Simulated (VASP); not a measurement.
# ErAl2Pd2 (I4/mmm) in VASP: single point with r2SCAN

Aim: the single point of ErAl2Pd2 with r2SCAN.

Program: VASP 6.6.1. These are calculated values, not measurements. Logs are shortened: lines on timing, memory, paths and dates and some standing lists are left out, and cuts for length are marked.

### 1 The crystal as given

It takes space group I4/mmm (No. 139, tetragonal). Conventional cell: a = 4.034 Å, b = 4.034 Å, c = 9.668 Å, α = 90.00°, β = 90.00°, γ = 90.00°. Pd (site symmetry -4m2) is surrounded by 4 Al at 2.43 Å. Er (site symmetry 4/mmm) is surrounded by 8 Al at 3.04 Å and 8 Pd at 3.15 Å. Al (site symmetry 4mm) has 1 Al at 2.13 Å and 4 Pd at 2.43 Å as nearest neighbours.

The cell was built by a generator and needn't be a form met in nature.

### 2 Single point, r2SCAN

The input, POSCAR:

```
ErAl2Pd2
1.0
    0.0000000000      4.0344677300      0.0000000000
    4.0344677300      0.0000000000      0.0000000000
    2.0172338700      2.0172338700     -4.8339463200
Pd Er Al
2 1 2
Direct
    0.7500000000      0.2500000000      0.5000000000
    0.2500000000      0.7500000000      0.5000000000
    0.0000000000      0.0000000000      0.0000000000
    0.3900000000      0.3900000000      0.2200000000
    0.6100000000      0.6100000000      0.7800000000
```

The input, INCAR.step1:

```
PREC = Accurate
ENCUT = 520
ISMEAR = -5
SIGMA = 0.1
LREAL = False
LASPH = True
NELM = 100
LMAXMIX = 6
GGA = PE
ALGO = Normal
EDIFF = 1E-4
LWAVE = True
LCHARG = False
```

The input, INCAR.step2:

```
PREC = Accurate
ENCUT = 520
EDIFF = 1E-7
ISMEAR = -1
SIGMA = 0.1
LREAL = False
LASPH = True
NELM = 100
ALGO = Normal
ISIF = 2
LWAVE = False
LCHARG = False
LMAXMIX = 6
METAGGA = R2SCAN
LMIXTAU = True
LORBIT = 10
ISTART = 1
```

The input, KPOINTS:

```
regular mesh
0
Gamma
  6 6 6
```

Potentials or basis: VASP PAW PBE potentials, release 64 (Pd, Er, Al).

Run with:

```console
$ cat potpaw_PBE.64/Pd/POTCAR potpaw_PBE.64/Er/POTCAR potpaw_PBE.64/Al/POTCAR > POTCAR
$ cp INCAR.step1 INCAR
$ mpirun -np 1 vasp_std > vasp.out
$ cp INCAR.step2 INCAR
$ mpirun -np 1 vasp_std > vasp.out
```

OUTCAR:

```text
PREC = Accurate
   ENCUT = 520
   EDIFF = 1E-7
   ISMEAR = -1
   LREAL = False
   LASPH = True
   NELM = 100
   ISIF = 2
   METAGGA = R2SCAN
   LORBIT = 10
   ISTART = 1

 ion  position               nearest neighbor table
   1  0.750  0.250  0.500-   4 2.43   5 2.43   5 2.43   4 2.43   2 2.85   2 2.85   2 2.85   2 2.85
                             3 3.15   3 3.15   3 3.15   3 3.15
   2  0.250  0.750  0.500-   4 2.43   5 2.43   5 2.43   4 2.43   1 2.85   1 2.85   1 2.85   1 2.85
                             3 3.15   3 3.15   3 3.15   3 3.15
   3  0.000  0.000  0.000-   5 3.04   4 3.04   5 3.04   4 3.04   4 3.04   5 3.04   5 3.04   4 3.04
                             1 3.15   2 3.15   2 3.15   1 3.15   2 3.15   1 3.15   2 3.15   1 3.15
   4  0.390  0.390  0.220-   5 2.13   2 2.43   1 2.43   2 2.43   1 2.43   3 3.04   3 3.04   3 3.04
                             3 3.04
   5  0.610  0.610  0.780-   4 2.13   1 2.43   2 2.43   2 2.43   1 2.43   3 3.04   3 3.04   3 3.04
                             3 3.04

  LATTYP: Found a body centered tetragonal cell.
 ALAT       =     4.0344677300
 C/A-ratio  =     2.3963241962

  Lattice vectors:

 A1 = (  -2.0172338700,   2.0172338600,   4.8339463200)
 A2 = (   2.0172338600,  -2.0172338700,   4.8339463200)
 A3 = (   2.0172338700,   2.0172338700,  -4.8339463200)

Analysis of symmetry for initial positions (statically):
=====================================================================
 Subroutine PRICEL returns:
 Original cell was already a primitive cell.

 Routine SETGRP: Setting up the symmetry group for a
 body centered tetragonal supercell.

 Subroutine GETGRP returns: Found 16 space group operations
 (whereof 16 operations were pure point group operations)
 out of a pool of 16 trial point group operations.

The static configuration has the point symmetry D_4h.

Analysis of symmetry for dynamics (positions and initial velocities):
=====================================================================
 Subroutine PRICEL returns:
 Original cell was already a primitive cell.

 Routine SETGRP: Setting up the symmetry group for a
 body centered tetragonal supercell.

 Subroutine GETGRP returns: Found 16 space group operations
 (whereof 16 operations were pure point group operations)
 out of a pool of 16 trial point group operations.

The dynamic configuration has the point symmetry D_4h.

 Subroutine INISYM returns: Found 16 space group operations
 (whereof 16 operations are pure point group operations),
 and found     1 'primitive' translations

----------------------------------------------------------------------------------------

                                     Primitive cell

  volume of cell :      78.6818

  direct lattice vectors                    reciprocal lattice vectors
     0.000000000  4.034467730  0.000000000     0.000000000  0.247864171  0.103435158
     4.034467730  0.000000000  0.000000000     0.247864171  0.000000000  0.103435158
     2.017233870  2.017233870 -4.833946320     0.000000000  0.000000000 -0.206870315

  length of vectors
     4.034467730  4.034467730  5.612976216     0.268580489  0.268580489  0.206870315

  position of ions in fractional coordinates (direct lattice)
     0.750000000  0.250000000  0.500000000
     0.250000000  0.750000000  0.500000000
     0.000000000  0.000000000  0.000000000
     0.390000000  0.390000000  0.220000000
     0.610000000  0.610000000  0.780000000

  ion indices of the primitive-cell ions
   primitive index   ion index
                 1           1
                 2           2
                 3           3
                 4           4
                 5           5

----------------------------------------------------------------------------------------

 KPOINTS: regular mesh

Automatic generation of k-mesh.
 Grid dimensions read from file:
 generate k-points for:    6    6    6

 Generating k-lattice:

  Cartesian coordinates                     Fractional coordinates (reciprocal lattice)
     0.000000000  0.041310695  0.017239193     0.166666667  0.000000000  0.000000000
     0.041310695  0.000000000  0.017239193     0.000000000  0.166666667  0.000000000
     0.000000000  0.000000000 -0.034478386     0.000000000  0.000000000  0.166666667

  Length of vectors
     0.044763415  0.044763415  0.034478386

  Shift w.r.t. Gamma in fractional coordinates (k-lattice)
     0.000000000  0.000000000  0.000000000

 Subroutine IBZKPT returns following result:
 ===========================================

 Found     30 irreducible k-points:

 Following reciprocal coordinates:
            Coordinates               Weight
  0.000000  0.000000  0.000000      1.000000
  0.166667  0.000000 -0.000000      8.000000
  0.333333  0.000000 -0.000000      8.000000
  0.500000  0.000000  0.000000      4.000000
  0.166667  0.166667 -0.000000      8.000000
  0.333333  0.166667 -0.000000     16.000000
[... 16 lines left out ...]
 -0.333333 -0.333333  0.166667      4.000000
 -0.166667 -0.333333  0.166667     16.000000
 [... further k-points ...]
   k-points           NKPTS =     30   k-points in BZ     NKDIM =     30   number of bands    NBANDS=     28
   number of dos      NEDOS =    301   number of ions     NIONS =      5
   total plane-waves  NPLWV =  37800
   dimension x,y,z NGX =    30 NGY =   30 NGZ =   42
   dimension x,y,z NGXF=    60 NGYF=   60 NGZF=   84
   ions per type =               2   1   2
   NGX,Y,Z   is equivalent  to a cutoff of  12.36, 12.36, 12.44 a.u.
   NGXF,Y,Z  is equivalent  to a cutoff of  24.72, 24.72, 24.88 a.u.
 SYSTEM =  unknown system
   PREC   = accura    normal or accurate (medium, high low for compatibility)
   ISTART =      1    job   : 0-new  1-cont  2-samecut
   ICHARG =      0    charge: 1-file 2-atom 10-const
   ISPIN  =      1    spin polarized calculation?
   LNONCOLLINEAR =      F non collinear calculations
   LSORBIT =      F    spin-orbit coupling
   LASPH  =      T    aspherical Exc in radial PAW
   ENCUT  =  520.0 eV  38.22 Ry    6.18 a.u.   7.50  7.50 10.44*2*pi/ulx,y,z
   NELM   =    100;   NELMIN=  2; NELMDL=  0     # of ELM steps
   EDIFF  = 0.1E-06   stopping-criterion for ELM
   LREAL  =      F    real-space projection
   EDIFFG = 0.1E-05   stopping-criterion for IOM
   NSW    =      0    number of steps for IOM
   IBRION =     -1    ionic relax: 0-MD 1-quasi-New 2-CG
   NFREE  =      0    steps in history (QN), initial steepest desc. (CG)
   ISIF   =      2    stress and relaxation
   ISYM   =      2    0-nonsym 1-usesym 2-fastsym
   POTIM  = 0.5000    time-step for ionic-motion
   TEBEG  =    0.0;   TEEND  =   0.0 temperature during run
   PSTRESS=    0.0 pullay stress
   NELECT =      48.0000    total number of electrons
   NUPDOWN=      -1.0000    fix difference up-down
   EMIN   =  10.00;   EMAX   =-10.00  energy-range for DOS
   EFERMI =   0.00;   METHOD = LEGACY
   ISMEAR =    -1;   SIGMA  =   0.10  broadening in eV -4-tet -1-fermi 0-gaus
   EFERMI_NEDOS =   21; number of points for ismear=-14 and -15
   IALGO  =     38    algorithm
   IMIX   =      4    mixing-type and parameters
     AMIX     =   0.40;   BMIX     =  1.00
     AMIX_MAG =   1.60;   BMIX_MAG =  1.00
  volume/ion in A,a.u.               =      15.74       106.19
  Fermi-wavevector in a.u.,A,eV,Ry     =   1.388451  2.623791 26.229249  1.927795
  Thomas-Fermi vector in A             =   2.512576
   LORBIT       =     10    0 simple, 1 ext, 2 COOP (PROOUT), +10 PAW based schemes
   METAGGA = R2SCAN    functional components
   LHFCALC =     F    Hartree Fock is set to
   AEXX    =    0.0000 exact exchange contribution
   IVDW    =     0    specifies the selected vdW correction
   LEPSILON=     F    determine dielectric tensor
   LRPA    =     F    only Hartree local field effects (RPA)
 non-spin polarized calculation
  energy-cutoff  :      520.00
  volume of cell :       78.68
 maximum number of plane-waves:      2153
   NGX = 15   NGY = 15   NGZ = 21

 number of electron      48.0000010 magnetization

 Free energy of the ion-electron system (eV)
  ---------------------------------------------------
  ext. energy  EPLUGINS =         0.00000000
  ---------------------------------------------------
  free energy    TOTEN  =       -95.71350253 eV

  energy without entropy =      -95.30254637  energy(sigma->0) =      -95.50802445

 E-fermi :   8.2624     XC(G=0): -12.8672

 val. band max:        8.2569704697   @ k =   0.5000   0.1667  -0.0000
 cond. band min:       8.2779426294   @ k =   0.5000   0.3333   0.1667
 fundamental gap:      0.0209721596
 Fermi energy:         8.2623764314

 k-point     1 :       0.0000    0.0000    0.0000
  band No.  band energies     occupation
      1     -41.3855      2.00000
      2     -15.1302      2.00000
      3     -15.0837      2.00000
      4     -15.0837      2.00000
      5      -1.5130      2.00000
      6       1.5107      2.00000
[... 20 lines left out ...]
     27       8.3487      0.59339
     28      11.4858      0.00000

 k-point     2 :       0.1667    0.0000   -0.0000
  band No.  band energies     occupation
      1     -41.3847      2.00000
      2     -15.1289      2.00000
      3     -15.1173      2.00000
      4     -15.0799      2.00000
      5      -1.1469      2.00000
      6       1.6062      2.00000
[... 20 lines left out ...]
     27       9.1365      0.00032
     28      10.3900      0.00000

 k-point     3 :       0.3333    0.0000   -0.0000
  band No.  band energies     occupation
      1     -41.3831      2.00000
      2     -15.1838      2.00000
      3     -15.1256      2.00000
      4     -15.0723      2.00000
      5      -0.1893      2.00000
      6       1.7818      2.00000
[... 20 lines left out ...]
     27       9.5234      0.00001
     28      11.0850      0.00000

 k-point     4 :       0.5000    0.0000    0.0000
  band No.  band energies     occupation
      1     -41.3823      2.00000
      2     -15.2163      2.00000
      3     -15.1240      2.00000
      4     -15.0685      2.00000
      5       0.6180      2.00000
      6       1.6659      2.00000
[... 20 lines left out ...]
     27      11.0580      0.00000
     28      11.5315      0.00000

 k-point     5 :       0.1667    0.1667   -0.0000
  band No.  band energies     occupation
      1     -41.3839      2.00000
      2     -15.1290      2.00000
      3     -15.1153      2.00000
      4     -15.1096      2.00000
      5      -0.7225      2.00000
      6       1.6061      2.00000
[... 20 lines left out ...]
     27       8.9713      0.00167
     28      10.0077      0.00000

 k-point     6 :       0.3333    0.1667   -0.0000
  band No.  band energies     occupation
      1     -41.3823      2.00000
      2     -15.1778      2.00000
      3     -15.1245      2.00000
      4     -15.1035      2.00000
      5       0.1500      2.00000
      6       1.7297      2.00000
[... 463 lines left out ...]
      5       0.6446      2.00000
      6       2.2713      2.00000
[... 20 lines left out ...]
     27       8.3396      0.63207
     28       8.4467      0.27326

 k-point    22 :      -0.1667    0.5000    0.1667
  band No.  band energies     occupation
      1     -41.3816      2.00000
      2     -15.2098      2.00000
      3     -15.1210      2.00000
      4     -15.0993      2.00000
      5       0.6149      2.00000
      6       1.9206      2.00000
[... 20 lines left out ...]
     27       9.1753      0.00022
     28      10.8993      0.00000

 k-point    23 :      -0.3333   -0.3333    0.1667
  band No.  band energies     occupation
      1     -41.3808      2.00000
      2     -15.1665      2.00000
      3     -15.1651      2.00000
      4     -15.1201      2.00000
      5       0.6952      2.00000
      6       1.6274      2.00000
[... 20 lines left out ...]
     27       9.2237      0.00013
     28      10.5145      0.00000

 k-point    24 :      -0.1667   -0.3333    0.1667
  band No.  band energies     occupation
      1     -41.3823      2.00000
      2     -15.1770      2.00000
      3     -15.1279      2.00000
      4     -15.1032      2.00000
      5       0.5363      2.00000
      6       1.3427      2.00000
[... 20 lines left out ...]
     27      10.3218      0.00000
     28      11.4646      0.00000

 [... further k-points ...]

------------------------ aborting loop because EDIFF is reached ----------------------------------------

  FORCE on cell =-STRESS in cart. coord.  units (eV):
  Direction    XX          YY          ZZ          XY          YZ          ZX
  --------------------------------------------------------------------------------------
  -------------------------------------------------------------------------------------
  Total        8.0197187      8.0197187     17.8309687      0.0000000     -0.0000000     -0.0000000
  in kB      163.3034667    163.3034667    363.0874230      0.0000000     -0.0000004     -0.0000004
  external PRESSURE =     229.8981188 kB  Pullay stress =       0.0000000 kB

 VOLUME and BASIS-vectors are now :
 -----------------------------------------------------------------------------
  energy-cutoff  :      520.00
  volume of cell :       78.68
      direct lattice vectors                 reciprocal lattice vectors
     0.000000000  4.034467730  0.000000000     0.000000000  0.247864171  0.103435158
     4.034467730  0.000000000  0.000000000     0.247864171  0.000000000  0.103435158
     2.017233870  2.017233870 -4.833946320     0.000000000  0.000000000 -0.206870315

 POSITION                                       TOTAL-FORCE (eV/Angst)
 -----------------------------------------------------------------------------------
      2.01723      4.03447     -2.41697        -0.000000     -0.000000     -0.000000
      4.03447      2.01723     -2.41697         0.000000      0.000000     -0.000000
      0.00000      0.00000      0.00000         0.000000     -0.000000     -0.000000
      2.01723      2.01723     -1.06347         0.000000      0.000000     -4.117154
      4.03447      4.03447     -3.77048        -0.000000     -0.000000      4.117154
 -----------------------------------------------------------------------------------
    total drift:                                0.000000     -0.000000     -0.000000

  FREE ENERGIE OF THE ION-ELECTRON SYSTEM (eV)
  ---------------------------------------------------
  free  energy   TOTEN  =       -95.7135025299 eV

  energy  without entropy=      -95.3025463735  energy(sigma->0) =      -95.50802445

 total charge

# of ion       s       p       d       f       tot
--------------------------------------------------
    1        0.625   0.640   8.584   0.000   9.850
    2        0.625   0.640   8.584   0.000   9.850
    3        2.076   5.802   0.389  11.384  19.651
    4        0.479   0.502   0.000   0.000   0.981
    5        0.479   0.502   0.000   0.000   0.981
--------------------------------------------------
tot          4.284   8.086  17.557  11.384  41.312
```

It took 14 min on 1 thread of Intel Xeon Platinum 8375C at 2.90GHz (Ice Lake), shared host; peak memory 0.26 GiB.

Results:

```yaml
Free_energy: -95.7135 eV
Pressure: 23.0 GPa
Largest_force: 4.117 eV/Å
Band_gap_on_the_k_mesh: none (metal or under the smearing width)
Valence_electrons_inside_the_program's_atomic_spheres: Pd 9.85; Er 19.65; Al 0.98
```

Forces on the atoms (eV/Å):
```
Pd   0.000  0.000  0.000
Pd   0.000  0.000  0.000
Er   0.000  0.000  0.000
Al   0.000  0.000 -4.117
Al   0.000  0.000  4.117
```

Caveat: so large a pressure means that the cell lies far from this level's equilibrium, or that cutoff or potentials fall short; the potentials were made for another functional, which shifts forces and pressure; without U or exact exchange the f levels are misplaced, which can close gaps and shift moments and volumes.
